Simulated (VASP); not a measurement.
# YSb (I-4m2) in VASP: single point with r2SCAN

Aim: the single point of YSb with r2SCAN.

Everything below comes from runs of VASP 6.6.1. Logs are shortened: lines on timing, memory, paths and dates and some standing lists are left out, and cuts for length are marked.

## 1. The cell of the first run

Symmetry: I-4m2, No. 119, tetragonal system. The conventional cell has a = 4.954 Å, b = 4.954 Å, c = 6.810 Å, α = 90.00°, β = 90.00°, γ = 90.00°. Y (site symmetry -4m2) has 4 Sb at 3.01 Å within 4.0 Å. Within 4.0 Å of Sb (site symmetry -4m2) lie 4 Y at 3.01 Å.

## 2. Single point, r2SCAN (epitaxial xy strain +1.0%)

The input, POSCAR:

```
YSb
1.0
    0.0000000000      3.5029422662      3.4049005807
    3.5029422662      0.0000000000      3.4049005807
    3.5029422662      3.5029422662      0.0000000000
Y Sb
1 1
Direct
    0.0000000000      0.0000000000      0.0000000000
    0.2500000000      0.2500000000      0.2500000000
```

The input, INCAR.step1:

```
SYSTEM = YSb
PREC = Accurate
ENCUT = 520
ISMEAR = 0
SIGMA = 0.01
LREAL = .False.
LASPH = .True.
NELM = 100
NBANDS = 15
GGA = PE
ALGO = Normal
EDIFF = 1E-4
LWAVE = .True.
LCHARG = .False.
```

The input, INCAR.step2:

```
SYSTEM = YSb
PREC = Accurate
ENCUT = 520
EDIFF = 1E-6
ISMEAR = 0
SIGMA = 0.01
LREAL = .False.
LASPH = .True.
NELM = 100
ALGO = Normal
ISIF = 2
LWAVE = .False.
LCHARG = .True.
METAGGA = R2SCAN
LMIXTAU = .True.
LELF = .True.
LVHAR = .True.
NBANDS = 15
ISTART = 1
```

The input, KPOINTS:

```
Automatic mesh
0
Gamma
  6 6 6
  0 0 0
```

Potentials or basis: VASP PAW PBE potentials, release 64 (Y_sv, Sb).

Launch:

```console
> cat potpaw_PBE.64/Y_sv/POTCAR potpaw_PBE.64/Sb/POTCAR > POTCAR
> cp INCAR.step1 INCAR
> mpirun -np 1 vasp_std > vasp.out
> cp INCAR.step2 INCAR
> mpirun -np 1 vasp_std > vasp.out
```

OUTCAR:

```text
SYSTEM = YSb
   PREC = Accurate
   ENCUT = 520
   EDIFF = 1E-6
   ISMEAR = 0
   LREAL = .False.
   LASPH = .True.
   NELM = 100
   ISIF = 2
   METAGGA = R2SCAN
   ISTART = 1

 ion  position               nearest neighbor table
   1  0.000  0.000  0.000-   2 3.01   2 3.01   2 3.01   2 3.01
   2  0.250  0.250  0.250-   1 3.01   1 3.01   1 3.01   1 3.01

  LATTYP: Found a body centered tetragonal cell.
 ALAT       =     4.9539084611
 C/A-ratio  =     1.3746320133

  Lattice vectors:

 A1 = (   0.0000000000,  -3.5029422662,  -3.4049005807)
 A2 = (   0.0000000000,   3.5029422662,  -3.4049005807)
 A3 = (   3.5029422662,   0.0000000000,   3.4049005807)

Analysis of symmetry for initial positions (statically):
=====================================================================
 Subroutine PRICEL returns:
 Original cell was already a primitive cell.

 Routine SETGRP: Setting up the symmetry group for a
 body centered tetragonal supercell.

 Subroutine GETGRP returns: Found  8 space group operations
 (whereof  8 operations were pure point group operations)
 out of a pool of 16 trial point group operations.

The static configuration has the point symmetry D_2d.

Analysis of symmetry for dynamics (positions and initial velocities):
=====================================================================
 Subroutine PRICEL returns:
 Original cell was already a primitive cell.

 Routine SETGRP: Setting up the symmetry group for a
 body centered tetragonal supercell.

 Subroutine GETGRP returns: Found  8 space group operations
 (whereof  8 operations were pure point group operations)
 out of a pool of 16 trial point group operations.

The dynamic configuration has the point symmetry D_2d.

 Subroutine INISYM returns: Found  8 space group operations
 (whereof  8 operations are pure point group operations),
 and found     1 'primitive' translations

----------------------------------------------------------------------------------------

                                     Primitive cell

  volume of cell :      83.5604

  direct lattice vectors                    reciprocal lattice vectors
     0.000000000  3.502942266  3.404900581    -0.142737151  0.142737151  0.146847166
     3.502942266  0.000000000  3.404900581     0.142737151 -0.142737151  0.146847166
     3.502942266  3.502942266  0.000000000     0.142737151  0.142737151 -0.146847166

  length of vectors
     4.885074461  4.885074461  4.953908461     0.249623474  0.249623474  0.249623474

  position of ions in fractional coordinates (direct lattice)
     0.000000000  0.000000000  0.000000000
     0.250000000  0.250000000  0.250000000

  ion indices of the primitive-cell ions
   primitive index   ion index
                 1           1
                 2           2

----------------------------------------------------------------------------------------

 KPOINTS: Automatic mesh

Automatic generation of k-mesh.
 Grid dimensions read from file:
 generate k-points for:    6    6    6

 Generating k-lattice:

  Cartesian coordinates                     Fractional coordinates (reciprocal lattice)
    -0.023789525  0.023789525  0.024474528     0.166666667  0.000000000  0.000000000
     0.023789525 -0.023789525  0.024474528     0.000000000  0.166666667  0.000000000
     0.023789525  0.023789525 -0.024474528     0.000000000  0.000000000  0.166666667

  Length of vectors
     0.041603912  0.041603912  0.041603912

  Shift w.r.t. Gamma in fractional coordinates (k-lattice)
     0.000000000  0.000000000  0.000000000

 Subroutine IBZKPT returns following result:
 ===========================================

 Found     30 irreducible k-points:

 Following reciprocal coordinates:
            Coordinates               Weight
  0.000000  0.000000  0.000000      1.000000
  0.166667  0.000000  0.000000      8.000000
  0.333333  0.000000  0.000000      8.000000
  0.500000  0.000000  0.000000      4.000000
  0.166667  0.166667  0.000000      2.000000
  0.333333  0.166667  0.000000      8.000000
[... 16 lines left out ...]
  0.333333  0.000000  0.333333      4.000000
  0.500000  0.000000  0.333333     16.000000
 [... further k-points ...]
   k-points           NKPTS =     30   k-points in BZ     NKDIM =     30   number of bands    NBANDS=     15
   number of dos      NEDOS =    301   number of ions     NIONS =      2
   total plane-waves  NPLWV =  51840
   dimension x,y,z NGX =    36 NGY =   36 NGZ =   40
   dimension x,y,z NGXF=    72 NGYF=   72 NGZF=   80
   ions per type =               1   1
   NGX,Y,Z   is equivalent  to a cutoff of  12.25, 12.25, 13.42 a.u.
   NGXF,Y,Z  is equivalent  to a cutoff of  24.50, 24.50, 26.85 a.u.
 SYSTEM =  YSb
   PREC   = accura    normal or accurate (medium, high low for compatibility)
   ISTART =      1    job   : 0-new  1-cont  2-samecut
   ICHARG =      0    charge: 1-file 2-atom 10-const
   ISPIN  =      1    spin polarized calculation?
   LNONCOLLINEAR =      F non collinear calculations
   LSORBIT =      F    spin-orbit coupling
   LASPH  =      T    aspherical Exc in radial PAW
   ENCUT  =  520.0 eV  38.22 Ry    6.18 a.u.   9.08  9.08  9.21*2*pi/ulx,y,z
   NELM   =    100;   NELMIN=  2; NELMDL=  0     # of ELM steps
   EDIFF  = 0.1E-05   stopping-criterion for ELM
   LREAL  =      F    real-space projection
   EDIFFG = 0.1E-04   stopping-criterion for IOM
   NSW    =      0    number of steps for IOM
   IBRION =     -1    ionic relax: 0-MD 1-quasi-New 2-CG
   NFREE  =      0    steps in history (QN), initial steepest desc. (CG)
   ISIF   =      2    stress and relaxation
   ISYM   =      2    0-nonsym 1-usesym 2-fastsym
   POTIM  = 0.5000    time-step for ionic-motion
   TEBEG  =    0.0;   TEEND  =   0.0 temperature during run
   PSTRESS=    0.0 pullay stress
   NELECT =      16.0000    total number of electrons
   NUPDOWN=      -1.0000    fix difference up-down
   EMIN   =  10.00;   EMAX   =-10.00  energy-range for DOS
   EFERMI =   0.00;   METHOD = LEGACY
   ISMEAR =     0;   SIGMA  =   0.01  broadening in eV -4-tet -1-fermi 0-gaus
   EFERMI_NEDOS =   21; number of points for ismear=-14 and -15
   IALGO  =     38    algorithm
   IMIX   =      4    mixing-type and parameters
     AMIX     =   0.40;   BMIX     =  1.00
     AMIX_MAG =   1.60;   BMIX_MAG =  1.00
  volume/ion in A,a.u.               =      41.78       281.95
  Fermi-wavevector in a.u.,A,eV,Ry     =   0.943586  1.783118 12.114002  0.890354
  Thomas-Fermi vector in A             =   2.071307
   LORBIT       =      0    0 simple, 1 ext, 2 COOP (PROOUT), +10 PAW based schemes
   METAGGA = R2SCAN    functional components
   LHFCALC =     F    Hartree Fock is set to
   AEXX    =    0.0000 exact exchange contribution
   IVDW    =     0    specifies the selected vdW correction
   LEPSILON=     F    determine dielectric tensor
   LRPA    =     F    only Hartree local field effects (RPA)
 non-spin polarized calculation
 Gauss-broadening in eV      SIGMA  =   0.01
  energy-cutoff  :      520.00
  volume of cell :       83.56
 maximum number of plane-waves:      2280
   NGX = 19   NGY = 19   NGZ = 19

 number of electron      16.0000000 magnetization

 Free energy of the ion-electron system (eV)
  ---------------------------------------------------
  ext. energy  EPLUGINS =         0.00000000
  ---------------------------------------------------
  free energy    TOTEN  =       -47.68802968 eV

  energy without entropy =      -47.68802968  energy(sigma->0) =      -47.68802968

 E-fermi :   1.5985     XC(G=0):  -8.3784

 val. band max:        1.5332114986   @ k =   0.5000   0.0000   0.5000
 cond. band min:       3.2022213087   @ k =   0.5000   0.0000   0.5000
 fundamental gap:      1.6690098101
 Fermi energy:         1.5985348407

 k-point     1 :       0.0000    0.0000    0.0000
  band No.  band energies     occupation
      1     -42.3094      2.00000
      2     -21.6136      2.00000
      3     -21.6025      2.00000
      4     -21.6025      2.00000
      5      -6.6629      2.00000
      6       0.9652      2.00000
      7       0.9652      2.00000
      8       1.0064      2.00000
      9       4.5941      0.00000
     10       4.7001      0.00000
     11       4.8914      0.00000
     12       8.0309      0.00000
     13       8.0309      0.00000
     14       8.1722      0.00000
     15       9.1279      0.00000

 k-point     2 :       0.1667    0.0000    0.0000
  band No.  band energies     occupation
      1     -42.3091      2.00000
      2     -21.6188      2.00000
      3     -21.6073      2.00000
      4     -21.6039      2.00000
      5      -6.5312      2.00000
      6       0.5774      2.00000
      7       1.0261      2.00000
      8       1.0707      2.00000
      9       4.5131      0.00000
     10       4.6122      0.00000
     11       5.6067      0.00000
     12       7.0038      0.00000
     13       7.8556      0.00000
     14       7.9058      0.00000
     15       8.7238      0.00000

 k-point     3 :       0.3333    0.0000    0.0000
  band No.  band energies     occupation
      1     -42.3084      2.00000
      2     -21.6342      2.00000
      3     -21.6119      2.00000
      4     -21.6068      2.00000
      5      -6.2502      2.00000
      6       0.0199      2.00000
      7       1.1261      2.00000
      8       1.2085      2.00000
      9       4.6154      0.00000
     10       4.6467      0.00000
     11       5.3033      0.00000
     12       6.6260      0.00000
     13       6.9000      0.00000
     14       6.9722      0.00000
     15       9.0808      0.00000
[... 343 lines left out ...]
 k-point    23 :       0.3333    0.0000    0.3333
  band No.  band energies     occupation
      1     -42.3081      2.00000
      2     -21.6297      2.00000
      3     -21.6233      2.00000
      4     -21.6106      2.00000
      5      -6.1148      2.00000
      6      -0.1413      2.00000
      7       1.3055      2.00000
      8       1.3751      2.00000
      9       3.4535      0.00000
     10       5.1331      0.00000
     11       5.4983      0.00000
     12       5.8948      0.00000
     13       6.0408      0.00000
     14       7.8124      0.00000
     15       9.2641      0.00000

 k-point    24 :       0.5000    0.0000    0.3333
  band No.  band energies     occupation
      1     -42.3078      2.00000
      2     -21.6364      2.00000
      3     -21.6251      2.00000
      4     -21.6132      2.00000
      5      -5.9626      2.00000
      6      -0.1604      2.00000
      7       1.1383      2.00000
      8       1.4388      2.00000
      9       3.4117      0.00000
     10       4.6616      0.00000
     11       5.0688      0.00000
     12       5.7822      0.00000
     13       5.9828      0.00000
     14       8.6530      0.00000
     15       9.5730      0.00000

 [... further k-points ...]

------------------------ aborting loop because EDIFF is reached ----------------------------------------

  FORCE on cell =-STRESS in cart. coord.  units (eV):
  Direction    XX          YY          ZZ          XY          YZ          ZX
  --------------------------------------------------------------------------------------
  -------------------------------------------------------------------------------------
  Total       -0.0488647     -0.0488647      0.0112379      0.0000000     -0.0000000      0.0000000
  in kB       -0.9369258     -0.9369258      0.2154748      0.0000000     -0.0000000      0.0000000
  external PRESSURE =      -0.5527923 kB  Pullay stress =       0.0000000 kB

 VOLUME and BASIS-vectors are now :
 -----------------------------------------------------------------------------
  energy-cutoff  :      520.00
  volume of cell :       83.56
      direct lattice vectors                 reciprocal lattice vectors
     0.000000000  3.502942266  3.404900581    -0.142737151  0.142737151  0.146847166
     3.502942266  0.000000000  3.404900581     0.142737151 -0.142737151  0.146847166
     3.502942266  3.502942266  0.000000000     0.142737151  0.142737151 -0.146847166

 POSITION                                       TOTAL-FORCE (eV/Angst)
 -----------------------------------------------------------------------------------
      0.00000      0.00000      0.00000        -0.000000     -0.000000      0.000000
      1.75147      1.75147      1.70245         0.000000      0.000000      0.000000
 -----------------------------------------------------------------------------------
    total drift:                                0.000001      0.000001     -0.000000

  FREE ENERGIE OF THE ION-ELECTRON SYSTEM (eV)
  ---------------------------------------------------
  free  energy   TOTEN  =       -47.6880296755 eV

  energy  without entropy=      -47.6880296755  energy(sigma->0) =      -47.68802968
```

Wall time 4.6 min (1 thread of Intel Xeon 8259CL, shared host); peak memory 0.26 GiB.

What came out:

```yaml
Free_energy: -47.6880 eV
Pressure: -0.1 GPa
Band_gap_on_the_k_mesh: 1.67 eV
```

Stress tensor (GPa, compression positive):
```
-0.09  0.00  0.00
 0.00 -0.09  0.00
 0.00  0.00  0.02
```

Caveat: the cell differs from its parent crystal (epitaxial xy strain +1.0%); the structure was generated, so it needn't be the stable form of YSb; the PAW data sets were made with another functional, which shifts forces and pressure a little; spin-orbit coupling is left out, which moves the levels of the heavy elements.
